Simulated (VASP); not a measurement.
# free-standing triangular Ir monolayer, spacing 2.603 A: U from linear response, part 3 of 3

Aim: the Hubbard U of free-standing triangular Ir monolayer, spacing 2.603 A from the response of a shell to a shift of its potential.

VASP 6.6.1, plane waves and PAW; the level of theory is named at each step.

So far. Step 6 (Shifted potential, relaxed density, alpha -0.1): Energy at zero smearing: -27.87402 eV. Step 7 (Shifted potential, frozen density, alpha 0.1): Energy at zero smearing: -29.26115 eV.

## 8. Shifted potential, relaxed density, alpha 0.1 (continued)

Level of this step: PBE, with a shift of one shell's potential, spin-polarised from an antiferromagnetic start; plane waves and PAW (Ir, Ir) (VASP).

Parts of OUTCAR (step 8):

```text
  Total       -6.7682592     -6.7680998     -0.1056563      0.0000000      0.0000000      0.0000000
  in kB      -33.0005054    -32.9997286     -0.5151563      0.0000000      0.0000000      0.0000000
  external PRESSURE =     -22.1717968 kB  Pullay stress =       0.0000000 kB

  FREE ENERGIE OF THE ION-ELECTRON SYSTEM (eV)
  ---------------------------------------------------
  free  energy   TOTEN  =       -29.2922566924 eV

  energy  without entropy=      -29.2227120635  energy(sigma->0) =      -29.25748438

 magnetization (x)
# of ion       s       p       d       tot
------------------------------------------
    1       -0.000  -0.000  -0.000  -0.000
    2       -0.000  -0.000  -0.000  -0.000
    3       -0.000  -0.000  -0.000  -0.000
    4       -0.000  -0.000  -0.000  -0.000
--------------------------------------------------
tot         -0.000  -0.000  -0.001  -0.001

[... 3 parts as in an earlier step ...]

[... 1 further part left out ...]
[key lines of the parts left out:]
E-fermi :  -3.6402
```

Energy at zero smearing: -29.25748 eV.

## 9. Shifted potential, frozen density, alpha 0.2

Input file INCAR:

```
SYSTEM = Ir
PREC = Normal
ENCUT = 350
EDIFF = 1E-06
NELM = 150
ISMEAR = 0
SIGMA = 0.1
LREAL = .FALSE.
ALGO = Normal
GGA = PE
NBANDS = 32
ISPIN = 2
MAGMOM = 0.6 -0.6 0.6 -0.6
LASPH = .TRUE.
LMAXMIX = 4
LORBIT = 11
LWAVE = .FALSE.
LCHARG = .FALSE.
KPAR = 2
AMIX = 0.2
BMIX = 1E-04
AMIX_MAG = 0.8
BMIX_MAG = 1E-04
LDAU = .TRUE.
LDAUTYPE = 3
LDAUL = 2 -1
LDAUU = 0.2 0
LDAUJ = 0.2 0
ICHARG = 11
```

Input file POSCAR:

```
Ir
1.0
    5.2060000000      0.0000000000      0.0000000000
   -2.6030000000      4.5085280000      0.0000000000
    0.0000000000      0.0000000000     14.0000000000
Ir Ir
1 3
Direct
    0.0000000000      0.0000000000      0.5000000000
    0.0000000000      0.5000000000      0.5000000000
    0.5000000000      0.0000000000      0.5000000000
    0.5000000000      0.5000000000      0.5000000000
```

Input file KPOINTS:

```
Automatic mesh
0
Gamma
5 5 1
0 0 0
```

PAW data sets: Ir and Ir (PBE family, release 64).

The WAVECAR or CHGCAR of an earlier step is read.

Launch:

```bash
$ mpirun -np 2 vasp_std
```

Log:

```text
[... set-up lines as in an earlier step ...]
 entering main loop
       N       E                     dE             d eps       ncg     rms          rms(c)
DAV:   1    -0.300053829538E+02   -0.30005E+02   -0.69173E-02  1376   0.154E+00
DAV:   2    -0.300058189030E+02   -0.43595E-03   -0.43595E-03  1272   0.482E-01
DAV:   3    -0.300058212512E+02   -0.23481E-05   -0.23480E-05  1544   0.232E-02
DAV:   4    -0.300058212831E+02   -0.31961E-07   -0.31992E-07   856   0.290E-03
   1 F= -.30005821E+02 E0= -.29970040E+02  d E =-.715627E-01  mag=    -0.0001
```

Run time: 6.6 s. Hardware: 2 MPI ranks of AMD EPYC 9R45, shared host; peak memory 0.43 GiB; 11 s of CPU time.

From OUTCAR (step 9):

```text
  Total       -6.7872752     -6.7870567      1.3709371      0.0000000      0.0000000      0.0000000
  in kB      -33.0932234    -33.0921578      6.6843802      0.0000000      0.0000000      0.0000000
  external PRESSURE =     -19.8336670 kB  Pullay stress =       0.0000000 kB

 POSITION                                       TOTAL-FORCE (eV/Angst)
 -----------------------------------------------------------------------------------
      0.00000      0.00000      7.00000        -0.000000      0.000000      0.000000
     -1.30150      2.25426      7.00000         0.000000      0.000000      0.000000
      2.60300      0.00000      7.00000         0.000000      0.000000      0.000000
      1.30150      2.25426      7.00000         0.000000      0.000000      0.000000
 -----------------------------------------------------------------------------------
    total drift:                               -0.000000      0.000000     -0.000000

  FREE ENERGIE OF THE ION-ELECTRON SYSTEM (eV)
  ---------------------------------------------------
  free  energy   TOTEN  =       -30.0058212831 eV

  energy  without entropy=      -29.9342586013  energy(sigma->0) =      -29.97003994

[... 3 parts as in an earlier step ...]

[... 1 further part left out ...]
[key lines of the parts left out:]
E-fermi :  -3.6728
```

Energy at zero smearing: -29.97004 eV.

## 10. Shifted potential, relaxed density, alpha 0.2

INCAR: that of step 9 with these lines changed.

```diff
@@ -28,2 +28 @@
 LDAUJ = 0.2 0
-ICHARG = 11
```

POSCAR is that of step 9.

KPOINTS is that of step 9.

Launch:

```bash
$ mpirun -np 2 vasp_std
```

Log:

```text
[... set-up lines as in an earlier step ...]
 entering main loop
       N       E                     dE             d eps       ncg     rms          rms(c)
DAV:   1    -0.300054266456E+02   -0.30005E+02   -0.69228E-02  1384   0.154E+00    0.119E+00
DAV:   2    -0.300272453386E+02   -0.21819E-01   -0.30345E-01  1672   0.425E+00    0.182E+00
DAV:   3    -0.299897894559E+02    0.37456E-01   -0.13981E-01  1552   0.255E+00    0.416E-01
DAV:   4    -0.299898800666E+02   -0.90611E-04   -0.17190E-03  1176   0.236E-01    0.321E-01
DAV:   5    -0.299899619653E+02   -0.81899E-04   -0.39008E-04  1248   0.119E-01    0.114E-01
DAV:   6    -0.299897831500E+02    0.17882E-03   -0.31213E-04  1504   0.146E-01    0.427E-02
DAV:   7    -0.299897894803E+02   -0.63303E-05   -0.29663E-05  1248   0.402E-02    0.337E-02
DAV:   8    -0.299897887839E+02    0.69641E-06   -0.40409E-06  1144   0.206E-02
   1 F= -.29989789E+02 E0= -.29955068E+02  d E =-.694407E-01  mag=    -0.0021
```

The job ended after 13 s (2 MPI ranks; peak memory 0.46 GiB).

From OUTCAR (step 10):

```text
  Total       -6.9238375     -6.9238612     -0.1319772      0.0000000      0.0000000      0.0000000
  in kB      -33.7590705    -33.7591858     -0.6434910      0.0000000      0.0000000      0.0000000
  external PRESSURE =     -22.7205824 kB  Pullay stress =       0.0000000 kB

  FREE ENERGIE OF THE ION-ELECTRON SYSTEM (eV)
  ---------------------------------------------------
  free  energy   TOTEN  =       -29.9897887839 eV

  energy  without entropy=      -29.9203481221  energy(sigma->0) =      -29.95506845

 magnetization (x)
# of ion       s       p       d       tot
------------------------------------------
    1       -0.000   0.000  -0.000  -0.000
    2       -0.000   0.000  -0.000  -0.000
    3       -0.000  -0.000  -0.000  -0.000
    4       -0.000   0.000  -0.000  -0.000
--------------------------------------------------
tot         -0.000  -0.000  -0.001  -0.001

[... 3 parts as in an earlier step ...]

[... 1 further part left out ...]
[key lines of the parts left out:]
E-fermi :  -3.6486
```

Energy at zero smearing: -29.95507 eV.

## 11. Summary

This step: linear-response U, PBE; plane waves and PAW (VASP 6.6.1).

Derived from the runs above.

Numbers from this step:

* bare response: 1.198 e/eV
* screened response: 0.3740 e/eV
* U from linear response: 1.839 eV

The electrons in the shell of the shifted atom by potential shift:

| potential shift (eV) | frozen density (e) | relaxed density (e) |
| --- | --- | --- |
| -0.200 | 6.62 | 6.79 |
| -0.100 | 6.75 | 6.83 |
| 0.000 | 6.87 | 6.87 |
| 0.100 | 6.99 | 6.91 |
| 0.200 | 7.10 | 6.95 |

## 12. Outcome

```json
{"U from linear response": "1.84 eV", "bare response": "1.20 e/eV", "screened response": "0.374 e/eV"}
```

What this shows: Linear response gives U = 1.8 eV for the d shell of Ir. U = 1/χ − 1/χ₀, with χ the screened and χ₀ the bare slope of the shell's charge; in this program a positive shift raises the charge. The charges are printed to three decimals, which adds noise to both slopes. The value belongs to this projector sphere, magnetic state and cell; a small cell changes it, since the images are shifted too. The bare response exceeds the screened one, as it must for a positive U.

[Lines on the potential files, build, host, timing and source positions are cut from VASP's logs without a mark.]

[Logs are printed without paths, hosts, clocks, repeated set-up lines and the standing remarks that a program may print on its own settings, such as how far it seeks lower states.]

[Hosts, paths, dates, database ids (printed as entryN), source tags and the programs' standing remarks are cut or masked in the printed files.]

[Runs that stopped without an error message from VASP are left out.]

[In band tables of VASP the shares of atoms and orbitals are scaled to a sum of 1 inside the atoms' spheres.]
